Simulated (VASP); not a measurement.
G0W0@PBE gap of BN (zinc blende) on a 4×4×4 Γ-centred mesh, against NBANDS, at ENCUTGW = 200 and NOMEGA = 64; VASP with its GW potentials, 500 eV. The gap is the smallest on this mesh. Fit it as a straight line in 1/NBANDS.

```
NBANDS  gap (eV)
------  --------
64         6.041
96         6.074
144        6.094
224        6.095
```

Q: Fit the rows as the text says and predict the value at 308.

A: The line's intercept is 6.124 eV. The line misses the rows by up to 0.006 and gives 6.107 at 308. The run gave 6.088, -0.019 from the line, and lies below the gap at 224. The form doesn't hold that far, and the intercept can't be taken as the limit in NBANDS. In this two-atom cell, 308 bands are about all that the plane-wave basis at 500 eV holds, so going further in NBANDS needs a higher cutoff too.

Left out are failed runs, those that VASP or the mesh makes unfit, and the lowest settings.

The compound is BN in the zinc blende structure. The cell was not relaxed at this level.
